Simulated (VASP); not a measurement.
A convergence study with VASP on MgO (rock salt): one setting is varied, all else stays as given below, so the limit is that of these other settings.

```
CELL_PARAMETERS angstrom
      0.00000     2.10500     2.10500
      2.10500     0.00000     2.10500
      2.10500     2.10500     0.00000
ATOMIC_POSITIONS crystal
  Mg 0.00000 0.00000 0.00000
  O  0.50000 0.50000 0.50000
```

Calculation: PBE GGA, VASP's PBE PAW potentials (set 64) (plane waves; VASP). The tightest run used: 700 eV cut-off, 9×9×9 Γ-centred mesh, Gaussian smearing of 0.010 eV, potentials Mg O. The Γ modes leave out the LO–TO splitting, so the highest one listed is the transverse optical mode; the longitudinal one lies well above it.

| setting | mean ε∞ | highest Γ mode (cm⁻¹) | plane waves |
|---|---|---|---|
| ENCUT = 300 | 3.09 | 400.7 | 229 |
| ENCUT = 400 | 3.12 | 395.7 | 347 |
| ENCUT = 500 | 3.13 | 396.9 | 495 |

Task: These are the cheaper rows. Estimate the results at ENCUT = 700, and how far the last row shown lies from them.

Result: 
```csv
quantity,tightest run,last row shown is off by
mean ε∞,3.13,0.00
highest Γ mode (cm⁻¹),395.6,1.3
```

The compound is MgO in the rock salt structure. The cell was not relaxed at this level.
